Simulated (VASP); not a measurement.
All values below come from PBE GGA, VASP's PBE PAW potentials (set 64) (plane waves; VASP).

VASP ran on this input.

File POSCAR:
```
Nb(211) slab
1
    2.8653409868    -0.0000000000     0.0000000000
   -0.0000000000     4.6790822083     0.0000000000
   -0.0000000000     0.0000000000    24.4942818285
Nb
7
Direct
  0.4537427883   0.5000000000   0.3429292520
  0.7965378564   0.0000000000   0.3914030738
  0.1511460425   0.5000000000   0.4444418184
  0.5000000000   0.0000000000   0.5000000000
  0.8488539575   0.5000000000   0.5555581816
  0.2034621436   0.0000000000   0.6085969262
  0.5462572117   0.5000000000   0.6570707480
```

INCAR:
```
SYSTEM = Nb(211) slab
PREC = Normal; ENCUT = 400; LREAL = F
LASPH = T
EDIFF = 1E-5; NELM = 100; NELMIN = 4
ALGO = Normal; LMAXMIX = 4
ISMEAR = 1; SIGMA = 0.1
GGA = PE
IBRION = 2; NSW = 120; ISIF = 2
EDIFFG = -0.03
LWAVE = T; LCHARG = F
DIPOL = 0.5 0.5 0.5
LDIPOL = T; IDIPOL = 3
```

**KPOINTS**
```
K-points
0
G
 10 6 1
0 0 0
```

POTCAR, in this order: Nb_sv (PBE.64 set). Program: vasp_std.

What VASP printed:

OUTCAR:
```
 ion  position               nearest neighbor table
   1  0.454  0.500  0.343-   3 2.63   2 2.80   2 2.80
   2  0.797  0.000  0.391-   4 2.79   1 2.80   1 2.80   3 2.86   3 2.86
   3  0.151  0.500  0.444-   1 2.63   5 2.86   2 2.86   2 2.86   4 2.89   4 2.89
   4  0.500  0.000  0.500-   2 2.79   6 2.79   5 2.89   3 2.89   3 2.89   5 2.89
   5  0.849  0.500  0.556-   7 2.63   3 2.86   6 2.86   6 2.86   4 2.89   4 2.89
   6  0.203  0.000  0.609-   4 2.79   7 2.80   7 2.80   5 2.86   5 2.86
   7  0.546  0.500  0.657-   5 2.63   6 2.80   6 2.80
  LATTYP: Found a simple orthorhombic cell.
 ALAT       =     2.8653409868
 B/A-ratio  =     1.6329931516
 C/A-ratio  =     8.5484701267
 Subroutine PRICEL returns:
 Original cell was already a primitive cell.
 Subroutine GETGRP returns: Found  4 space group operations
The static configuration has the point symmetry C_2h.
The dynamic configuration has the point symmetry C_2h.
 Subroutine INISYM returns: Found  4 space group operations
 Subroutine IBZKPT returns following result:
 Found     24 irreducible k-points:

 Following reciprocal coordinates:
            Coordinates               Weight
  0.000000  0.000000  0.000000      1.000000
  0.100000  0.000000  0.000000      2.000000
  0.200000  0.000000  0.000000      2.000000
  0.300000  0.000000  0.000000      2.000000
  0.400000  0.000000  0.000000      2.000000
  0.500000  0.000000  0.000000      1.000000
  0.000000  0.166667  0.000000      2.000000
  0.100000  0.166667  0.000000      4.000000
  0.200000  0.166667  0.000000      4.000000
  0.300000  0.166667  0.000000      4.000000
  0.400000  0.166667  0.000000      4.000000
  0.500000  0.166667  0.000000      2.000000
  0.000000  0.333333  0.000000      2.000000
  0.100000  0.333333  0.000000      4.000000
  0.200000  0.333333  0.000000      4.000000
  0.300000  0.333333  0.000000      4.000000
  0.400000  0.333333  0.000000      4.000000
  0.500000  0.333333  0.000000      2.000000
  0.000000  0.500000  0.000000      1.000000
  0.100000  0.500000  0.000000      2.000000
  0.200000  0.500000  0.000000      2.000000
  0.300000  0.500000  0.000000      2.000000
  0.400000  0.500000  0.000000      2.000000
  0.500000  0.500000  0.000000      1.000000
   k-points           NKPTS =     24   k-points in BZ     NKDIM =     24   number of bands    NBANDS=     54
   number of dos      NEDOS =    301   number of ions     NIONS =      7
   total plane-waves  NPLWV =  40320
   dimension x,y,z NGX =    14 NGY =   24 NGZ =  120
   dimension x,y,z NGXF=    28 NGYF=   48 NGZF=  240
   ions per type =               7
   PREC   = normal    normal or accurate (medium, high low for compatibility)
   ISTART =      0    job   : 0-new  1-cont  2-samecut
   ICHARG =      2    charge: 1-file 2-atom 10-const
   ISPIN  =      1    spin polarized calculation?
   LNONCOLLINEAR =      F non collinear calculations
   LSORBIT =      F    spin-orbit coupling
   INIWAV =      1    electr: 0-lowe 1-rand  2-diag
   ENCUT  =  400.0 eV  29.40 Ry    5.42 a.u.   4.67  7.63 39.94*2*pi/ulx,y,z
   NELM   =    100;   NELMIN=  4; NELMDL= -5     # of ELM steps
   EDIFF  = 0.1E-04   stopping-criterion for ELM
   LREAL  =      F    real-space projection
   NLSPLINE    = F    spline interpolate recip. space projectors
   LMAXMIX     =    4 max onsite mixed and CHGCAR
   VOSKOWN=      0    Vosko Wilk Nusair interpolation
   EDIFFG = -.3E-01   stopping-criterion for IOM
   NSW    =    120    number of steps for IOM
   NBLOCK =      1;   KBLOCK =    120    inner block; outer block
   IBRION =      2    ionic relax: 0-MD 1-quasi-New 2-CG
   NFREE  =      1    steps in history (QN), initial steepest desc. (CG)
   ISIF   =      2    stress and relaxation
   ISYM   =      2    0-nonsym 1-usesym 2-fastsym
   TEIN   =    0.0    initial temperature
...
```

File OSZICAR:
```
       N       E                     dE             d eps       ncg     rms          rms(c)
DAV:   1     0.886206719360E+03    0.88621E+03   -0.47364E+04  3496   0.129E+03
DAV:   2     0.193708997880E+02   -0.86684E+03   -0.84933E+03  3266   0.522E+02
DAV:   3    -0.641968198973E+02   -0.83568E+02   -0.81838E+02  4074   0.103E+02
DAV:   4    -0.736698803968E+02   -0.94731E+01   -0.93351E+01  4760   0.343E+01
DAV:   5    -0.744556900753E+02   -0.78581E+00   -0.78114E+00  4040   0.809E+00    0.200E+01
DAV:   6    -0.809548248060E+02   -0.64991E+01   -0.11978E+02  4152   0.438E+01    0.191E+01
DAV:   7    -0.705593011437E+02    0.10396E+02   -0.14966E+02  4032   0.372E+01    0.829E+00
DAV:   8    -0.678024245329E+02    0.27569E+01   -0.21636E+01  4224   0.167E+01    0.465E+00
DAV:   9    -0.676005132406E+02    0.20191E+00   -0.27055E+00  3864   0.680E+00    0.329E+00
DAV:  10    -0.675521549656E+02    0.48358E-01   -0.24849E-01  3896   0.270E+00    0.284E+00
DAV:  11    -0.675289220978E+02    0.23233E-01   -0.35104E-01  3992   0.360E+00    0.113E+00
DAV:  12    -0.674879851259E+02    0.40937E-01   -0.34052E-01  4008   0.373E+00    0.507E-01
DAV:  13    -0.674868884857E+02    0.10966E-02   -0.43745E-02  4360   0.124E+00    0.256E-01
DAV:  14    -0.674879001546E+02   -0.10117E-02   -0.42107E-03  4144   0.358E-01    0.134E-01
DAV:  15    -0.674885347949E+02   -0.63464E-03   -0.95027E-04  3992   0.142E-01    0.573E-02
DAV:  16    -0.674890191501E+02   -0.48436E-03   -0.37933E-04  3800   0.754E-02    0.314E-02
DAV:  17    -0.674895612551E+02   -0.54210E-03   -0.33796E-04  3296   0.755E-02    0.169E-02
DAV:  18    -0.674897227476E+02   -0.16149E-03   -0.79689E-05  2744   0.466E-02    0.134E-02
DAV:  19    -0.674899323327E+02   -0.20959E-03   -0.32494E-05  2352   0.255E-02    0.600E-03
DAV:  20    -0.674900156369E+02   -0.83304E-04   -0.12375E-05  2072   0.143E-02    0.276E-03
DAV:  21    -0.674900466429E+02   -0.31006E-04   -0.72314E-06  1976   0.953E-03    0.240E-03
DAV:  22    -0.674900619893E+02   -0.15346E-04   -0.34591E-06  1872   0.806E-03    0.151E-03
DAV:  23    -0.674900745823E+02   -0.12593E-04   -0.20348E-06  1784   0.627E-03    0.126E-03
DAV:  24    -0.674900851541E+02   -0.10572E-04   -0.11005E-06  1736   0.520E-03    0.784E-04
DAV:  25    -0.674900967250E+02   -0.11571E-04   -0.88790E-07  1760   0.415E-03    0.404E-04
DAV:  26    -0.674901005935E+02   -0.38685E-05   -0.50776E-07  1728   0.344E-03
   1 F= -.67490101E+02 E0= -.67490724E+02  d E =-.674901E+02
       N       E                     dE             d eps       ncg     rms          rms(c)
DAV:   1    -0.674898372959E+02    0.25943E-03   -0.18738E-01  2880   0.272E+00    0.641E-02
DAV:   2    -0.674907754594E+02   -0.93816E-03   -0.97712E-03  3124   0.622E-01    0.482E-02
DAV:   3    -0.674908334901E+02   -0.58031E-04   -0.12727E-03  4208   0.198E-01    0.476E-02
DAV:   4    -0.674907758917E+02    0.57598E-04   -0.33247E-04  3740   0.105E-01    0.240E-02
DAV:   5    -0.674907780546E+02   -0.21629E-05   -0.57070E-05  2904   0.609E-02
   2 F= -.67490778E+02 E0= -.67491464E+02  d E =-.677461E-03
       N       E                     dE             d eps       ncg     rms          rms(c)
DAV:   1    -0.674847728500E+02    0.60030E-02   -0.13096E+00  2760   0.718E+00    0.172E-01
DAV:   2    -0.674913493737E+02   -0.65765E-02   -0.68628E-02  3112   0.165E+00    0.126E-01
DAV:   3    -0.674917952965E+02   -0.44592E-03   -0.90936E-03  4168   0.531E-01    0.128E-01
DAV:   4    -0.674913623061E+02    0.43299E-03   -0.24919E-03  4250   0.285E-01    0.636E-02
DAV:   5    -0.674913823833E+02   -0.20077E-04   -0.44806E-04  4248   0.156E-01    0.258E-02
DAV:   6    -0.674913724287E+02    0.99545E-05   -0.20173E-04  4024   0.903E-02    0.158E-02
DAV:   7    -0.674913667830E+02    0.56457E-05   -0.21576E-05  1920   0.399E-02
   3 F= -.67491367E+02 E0= -.67492195E+02  d E =-.126619E-02
       N       E                     dE             d eps       ncg     rms          rms(c)
DAV:   1    -0.674911221137E+02    0.25032E-03   -0.52838E-02  2816   0.144E+00    0.351E-02
DAV:   2    -0.674913875967E+02   -0.26548E-03   -0.27589E-03  3112   0.333E-01    0.267E-02
DAV:   3    -0.674914011278E+02   -0.13531E-04   -0.37723E-04  3970   0.109E-01    0.256E-02
DAV:   4    -0.674913838196E+02    0.17308E-04   -0.94711E-05  2826   0.582E-02    0.130E-02
DAV:   5    -0.674913841279E+02   -0.30831E-06   -0.14361E-05  1752   0.335E-02
   4 F= -.67491384E+02 E0= -.67492183E+02  d E =-.128353E-02
       N       E                     dE             d eps       ncg     rms          rms(c)
DAV:   1    -0.674905227192E+02    0.86110E-03   -0.23968E-01  2708   0.304E+00    0.732E-02
DAV:   2    -0.674917885794E+02   -0.12659E-02   -0.13063E-02  3202   0.699E-01    0.587E-02
DAV:   3    -0.674917959197E+02   -0.73403E-05   -0.14483E-03  4168   0.221E-01    0.534E-02
DAV:   4    -0.674917401856E+02    0.55734E-04   -0.33554E-04  3992   0.114E-01    0.292E-02
DAV:   5    -0.674917395056E+02    0.68001E-06   -0.69556E-05  3090   0.659E-02
   5 F= -.67491740E+02 E0= -.67492556E+02  d E =-.355378E-03
```

File OUTCAR:
```
------------------------ aborting loop because EDIFF is reached ----------------------------------------
  FORCE on cell =-STRESS in cart. coord.  units (eV):
  Direction    XX          YY          ZZ          XY          YZ          ZX
  --------------------------------------------------------------------------------------
  Total       -4.1809375     -1.8904523     -0.6087953      0.0000000      0.0000000      0.2670062
  in kB      -20.3977637     -9.2230511     -2.9701622      0.0000000      0.0000000      1.3026574
  external PRESSURE =     -10.8636590 kB  Pullay stress =       0.0000000 kB
  volume of cell :      328.40
      direct lattice vectors                 reciprocal lattice vectors
     2.865340987  0.000000000  0.000000000     0.348998602  0.000000000  0.000000000
     0.000000000  4.679082208  0.000000000     0.000000000  0.213717126  0.000000000
     0.000000000  0.000000000 24.494281829     0.000000000  0.000000000  0.040825855
 POSITION                                       TOTAL-FORCE (eV/Angst)
 -----------------------------------------------------------------------------------
      1.28524      2.33954      8.39682        -0.017703     -0.000000     -0.005425
      2.28857      0.00000      9.58629        -0.014975     -0.000000     -0.016415
      0.43232      2.33954     10.88235        -0.008578     -0.000000      0.011790
      1.43267      0.00000     12.24714         0.000000     -0.000000      0.000000
      2.43302      2.33954     13.61193         0.008578     -0.000000     -0.011790
      0.57677      0.00000     14.90799         0.014975     -0.000000      0.016415
      1.58010      2.33954     16.09746         0.017703      0.000000      0.005425
 -----------------------------------------------------------------------------------
    total drift:                               -0.000000      0.000000      0.000000
  FREE ENERGIE OF THE ION-ELECTRON SYSTEM (eV)
  ---------------------------------------------------
  free  energy   TOTEN  =       -67.4917395056 eV

  energy  without entropy=      -67.4941884544  energy(sigma->0) =      -67.49255582

 reached required accuracy - stopping structural energy minimisation
```
(Selected blocks of OUTCAR.)

### CONTCAR
```
Nb(211) slab
   1.00000000000000
     2.8653409868000002    0.0000000000000000    0.0000000000000000
     0.0000000000000000    4.6790822082999997    0.0000000000000000
     0.0000000000000000    0.0000000000000000   24.4942818285000001
  Nb
     7
Direct
     0.4485459444312211    0.5000000000000000    0.3428073907097745
     0.7987075298974708    0.0000000000000000    0.3913684693574521
     0.1508803785819603    0.5000000000000000    0.4442813714396003
     0.5000000000000000    0.0000000000000000    0.5000000000000000
     0.8491196214180398    0.5000000000000000    0.5557186285603997
     0.2012924701025291    0.0000000000000000    0.6086315306425478
     0.5514540555687790    0.5000000000000000    0.6571926092902255
```

OUTCAR:
```
 val. band max:        2.0836962019   @ k =   0.2000   0.3333   0.0000

 cond. band min:       2.1181940627   @ k =   0.1000   0.3333   0.0000


 Fermi energy:         2.1083460537

 k-point     1 :       0.0000    0.0000    0.0000
  band No.  band energies     occupation
      1     -52.4460      2.00000
      2     -52.4377      2.00000
      3     -52.2408      2.00000
      4     -52.2155      2.00000
      5     -52.1151      2.00000
      6     -52.0159      2.00000
      7     -51.9985      2.00000
      8     -29.0199      2.00000
      9     -28.9514      2.00000
     10     -28.9345      2.00000
     11     -28.8063      2.00000
     12     -28.6814      2.00000
     13     -28.5648      2.00000
     14     -28.4019      2.00000
     15     -28.2630      2.00000
     16     -28.1148      2.00000
     17     -28.1057      2.00000
     18     -28.0058      2.00000
     19     -27.9323      2.00000
     20     -27.9049      2.00000
     21     -27.8262      2.00000
     22     -27.8154      2.00000
     23     -27.8043      2.00000
     24     -27.7088      2.00000
     25     -27.6705      2.00000
     26     -27.6577      2.00000
     27     -27.6276      2.00000
     28     -27.5470      2.00000
     29      -3.4463      2.00000
     30      -2.3961      2.00000
     31      -1.3446      2.00000
     32      -1.1613      2.00000
     33      -0.6442      2.00000
     34      -0.3950      2.00000
     35      -0.1833      2.00000
     36       0.3659      2.00000
     37       0.7024      2.00000
     38       0.9049      2.00000
     39       0.9311      2.00000
     40       1.2067      2.00000
     41       1.3344      2.00000
     42       1.4211      2.00000
     43       1.5827      2.00000
     44       1.8718      2.00413
     45       1.9624      2.05880
     46       2.0462      1.85906
     47       2.4337     -0.00004
     48       2.4589     -0.00001
     49       2.4776     -0.00000
     50       2.5964     -0.00000
     51       3.2727     -0.00000
...
```

The cell is a thin slab with vacuum, built from Nb (bcc): (211) face.
